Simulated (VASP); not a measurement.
Here is the system:

```yaml
crystal:
  lattice:
    - [3.25000, 0.00000, 0.00000]
    - [0.00000, 3.25000, 0.00000]
    - [0.00000, 0.00000, 3.25000]
  atoms:
    - { symbol: In, position: [0.50130, 0.49836, 0.49347] }
    - { symbol: Pd, position: [0.99870, 0.00164, 0.00653] }
```

Calculation: PBE GGA, VASP's PBE PAW potentials (set 64) (plane waves; VASP). Run with 300 eV cut-off, 8×8×8 Γ-centred mesh, Gaussian smearing of 0.14 eV, potentials In_d Pd.

At this cut-off the stress carries a Pulay error, which pulls relaxed volumes low.

Task: Give the force on each atom (eV/Å).

Result: 
| atom | Fx | Fy | Fz |
|---|---|---|---|
| In1 | -0.040 | 0.050 | 0.199 |
| Pd2 | 0.040 | -0.050 | -0.199 |

Task: Give the stress tensor in GPa (positive for a compressed cell).

Result: 
```
 6.27  -0.01  -0.04
-0.01   6.27   0.05
-0.04   0.05   6.20
```
The pressure is its mean diagonal, 6.25 GPa.

The structure is a typed PdIn crystal. The cell was not relaxed at this level, atoms are displaced from their ideal sites. The electron count is odd and the run is not spin-polarised, which forces a metal.
